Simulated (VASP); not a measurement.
Output of a VASP run:

File OSZICAR:
```
...
       N       E                     dE             d eps       ncg     rms          rms(c)
DAV:   1    -0.520202949080E+02   -0.42262E-03   -0.11209E-02  1156   0.913E-01    0.155E-01
DAV:   2    -0.520201572367E+02    0.13767E-03   -0.16074E-03  1148   0.429E-01    0.122E-01
DAV:   3    -0.520199474122E+02    0.20982E-03   -0.57061E-04  1108   0.276E-01    0.570E-02
DAV:   4    -0.520198932223E+02    0.54190E-04   -0.99176E-05  1272   0.854E-02    0.187E-02
DAV:   5    -0.520198910180E+02    0.22043E-05   -0.94835E-06  1028   0.258E-02    0.878E-03
DAV:   6    -0.520198890095E+02    0.20085E-05   -0.15591E-06   480   0.139E-02    0.375E-03
DAV:   7    -0.520198885553E+02    0.45420E-06   -0.34928E-07   480   0.390E-03
   7 F= -.52019889E+02 E0= -.51912024E+02  d E =-.162100E-04  mag=     4.1985
       N       E                     dE             d eps       ncg     rms          rms(c)
DAV:   1    -0.520199085432E+02   -0.19534E-04   -0.65162E-04  1156   0.220E-01    0.373E-02
DAV:   2    -0.520199003445E+02    0.81988E-05   -0.94117E-05  1152   0.104E-01    0.295E-02
DAV:   3    -0.520198884930E+02    0.11851E-04   -0.33090E-05  1068   0.664E-02    0.135E-02
DAV:   4    -0.520198851891E+02    0.33040E-05   -0.57284E-06  1064   0.204E-02    0.456E-03
DAV:   5    -0.520198849181E+02    0.27092E-06   -0.50993E-07   504   0.625E-03
   8 F= -.52019885E+02 E0= -.51912002E+02  d E =-.125729E-04  mag=     4.1994
       N       E                     dE             d eps       ncg     rms          rms(c)
DAV:   1    -0.520199040175E+02   -0.18828E-04   -0.45768E-04  1164   0.183E-01    0.316E-02
DAV:   2    -0.520198988961E+02    0.51213E-05   -0.66334E-05  1152   0.874E-02    0.248E-02
DAV:   3    -0.520198897233E+02    0.91729E-05   -0.23299E-05   932   0.558E-02    0.115E-02
DAV:   4    -0.520198878646E+02    0.18587E-05   -0.41788E-06   960   0.175E-02    0.369E-03
DAV:   5    -0.520198879613E+02   -0.96774E-07   -0.41841E-07   508   0.575E-03
   9 F= -.52019888E+02 E0= -.51912020E+02  d E =-.156161E-04  mag=     4.1986
       N       E                     dE             d eps       ncg     rms          rms(c)
DAV:   1    -0.520198910061E+02   -0.31415E-05   -0.11397E-04  1164   0.911E-02    0.158E-02
DAV:   2    -0.520198894246E+02    0.15815E-05   -0.16518E-05  1076   0.437E-02    0.124E-02
DAV:   3    -0.520198874842E+02    0.19404E-05   -0.57638E-06   864   0.279E-02    0.576E-03
DAV:   4    -0.520198868387E+02    0.64543E-06   -0.89676E-07   480   0.895E-03
  10 F= -.52019887E+02 E0= -.51912011E+02  d E =-.144935E-04  mag=     4.1991
       N       E                     dE             d eps       ncg     rms          rms(c)
DAV:   1    -0.520198897566E+02   -0.22724E-05   -0.58397E-05  1200   0.638E-02    0.114E-02
DAV:   2    -0.520198891316E+02    0.62496E-06   -0.88796E-06   852   0.323E-02
  11 F= -.52019889E+02 E0= -.51912014E+02  d E =-.167863E-04  mag=     4.1988
       N       E                     dE             d eps       ncg     rms          rms(c)
DAV:   1    -0.520199167591E+02   -0.27003E-04   -0.85399E-03   992   0.366E-01    0.471E-02
DAV:   2    -0.520199254604E+02   -0.87013E-05   -0.17607E-04  1264   0.110E-01    0.282E-02
DAV:   3    -0.520199192377E+02    0.62226E-05   -0.38939E-05   944   0.661E-02    0.178E-02
DAV:   4    -0.520199155761E+02    0.36616E-05   -0.67860E-06  1000   0.241E-02    0.800E-03
DAV:   5    -0.520199154855E+02    0.90677E-07   -0.75482E-07   480   0.531E-03
  12 F= -.52019915E+02 E0= -.51912072E+02  d E =-.263538E-04  mag=     4.1967
```

File OUTCAR:
```
------------------------ aborting loop because EDIFF is reached ----------------------------------------
  FORCE on cell =-STRESS in cart. coord.  units (eV):
  Direction    XX          YY          ZZ          XY          YZ          ZX
  --------------------------------------------------------------------------------------
  Total        0.0356689      0.0356689      0.0356689     -0.0000000      0.0000000      0.0000000
  in kB        0.5644086      0.5644086      0.5644086     -0.0000000      0.0000000      0.0000000
  external PRESSURE =       0.5644086 kB  Pullay stress =       0.0000000 kB
  volume of cell :      101.25
      direct lattice vectors                 reciprocal lattice vectors
     4.660891424  0.000000000  0.000000000     0.214551233 -0.000000000 -0.000000000
     0.000000000  4.660891424 -0.000000000    -0.000000000  0.214551233 -0.000000000
     0.000000000  0.000000000  4.660891424    -0.000000000  0.000000000  0.214551233
 POSITION                                       TOTAL-FORCE (eV/Angst)
 -----------------------------------------------------------------------------------
      0.62963      0.62963      0.62963        -0.002572     -0.002572     -0.002572
      1.70081      4.03126      2.96008         0.002572      0.002572     -0.002572
      2.96008      1.70081      4.03126        -0.002572      0.002572      0.002572
      4.03126      2.96008      1.70081         0.002572     -0.002572      0.002572
      3.92292      3.92292      3.92292         0.000828      0.000828      0.000828
      3.06842      0.73797      1.59248        -0.000828     -0.000828      0.000828
      1.59248      3.06842      0.73797         0.000828     -0.000828     -0.000828
      0.73797      1.59248      3.06842        -0.000828      0.000828     -0.000828
 -----------------------------------------------------------------------------------
    total drift:                                0.000000     -0.000003      0.000000
  FREE ENERGIE OF THE ION-ELECTRON SYSTEM (eV)
  ---------------------------------------------------
  free  energy   TOTEN  =       -52.0199154855 eV

  energy  without entropy=      -51.8042283371  energy(sigma->0) =      -51.91207191

 total charge

# of ion       s       p       d       tot
------------------------------------------
    1        0.381   0.504   6.458   7.343
    2        0.381   0.504   6.458   7.343
    3        0.381   0.504   6.458   7.343
    4        0.381   0.504   6.458   7.343
    5        1.118   1.246  10.121  12.484
    6        1.118   1.246  10.121  12.484
    7        1.118   1.246  10.121  12.484
    8        1.118   1.246  10.121  12.484
--------------------------------------------------
tot          5.996   7.000  66.314  79.311

 magnetization (x)

# of ion       s       p       d       tot
------------------------------------------
    1       -0.000  -0.007   1.172   1.165
    2       -0.000  -0.007   1.172   1.165
    3       -0.000  -0.007   1.172   1.165
    4       -0.000  -0.007   1.172   1.165
    5       -0.010  -0.064  -0.006  -0.080
    6       -0.010  -0.064  -0.006  -0.080
    7       -0.010  -0.064  -0.006  -0.080
    8       -0.010  -0.064  -0.006  -0.080
--------------------------------------------------
tot         -0.042  -0.283   4.663   4.338

 reached required accuracy - stopping structural energy minimisation
```
(Selected blocks of OUTCAR.)

### POSCAR
```
FeGe
1
    4.7219410000     0.0000000000     0.0000000000
    0.0000000000     4.7219410000     0.0000000000
    0.0000000000     0.0000000000     4.7219410000
Fe Ge
4 4
Direct
  0.1347600000   0.1347600000   0.1347600000
  0.3652400000   0.8652400000   0.6347600000
  0.6347600000   0.3652400000   0.8652400000
  0.8652400000   0.6347600000   0.3652400000
  0.8449700000   0.8449700000   0.8449700000
  0.6550300000   0.1550300000   0.3449700000
  0.3449700000   0.6550300000   0.1550300000
  0.1550300000   0.3449700000   0.6550300000
```

### Question
Write an INCAR and KPOINTS that could have produced this output.

### Answer
One answer among several that fit: the input of the run itself, PBE GGA, plane waves, VASP's PBE PAW potentials (set 64).

INCAR:
```
LWAVE = .False.
SYSTEM = FeGe
ALGO = Normal   ! blocked Davidson
EDIFFG = -0.01
NSW = 50
ENCUT = 300   ! plane-wave cut-off (eV)
ISPIN = 2
LMAXMIX = 4   ! l cut-off of mixed one-centre charges
EDIFF = 1E-6
IBRION = 2   ! conjugate gradients
LCHARG = .False.
LREAL = .False.   ! projection in real space or not
ISMEAR = -1   ! Fermi-Dirac
NELM = 100
LASPH = .True.   ! aspherical one-centre terms
SIGMA = 0.1
ISIF = 3   ! ions, shape and volume
LORBIT = 11
PREC = Accurate
GGA = PE
```

### KPOINTS
```
Automatic mesh
0
Gamma
3 3 3
0 0 0
```

POTCAR, in this order: Fe Ge_d (PBE.64 set). Program: vasp_std. The INCAR's line for the spin-polarised start is left out here.

At this cut-off the stress carries a Pulay error, which pulls relaxed volumes low. Energy and stress use the plane-wave basis of the starting cell. The run has a spin-polarised start.

The structure comes from a computed database's FeGe entry; how it stands against other phases isn't given here. This run relaxes it. Symmetry was kept, so distortions that lower it aren't found. The k-mesh is coarse (spacing up to 0.45 per Å, 2π included), so the numbers may not be converged in it. The run is one of a series of settings (EDIFFG = -0.01, IBRION = 2, ISIF = 3, NSW = 50 against the base run), some of them coarse on purpose.
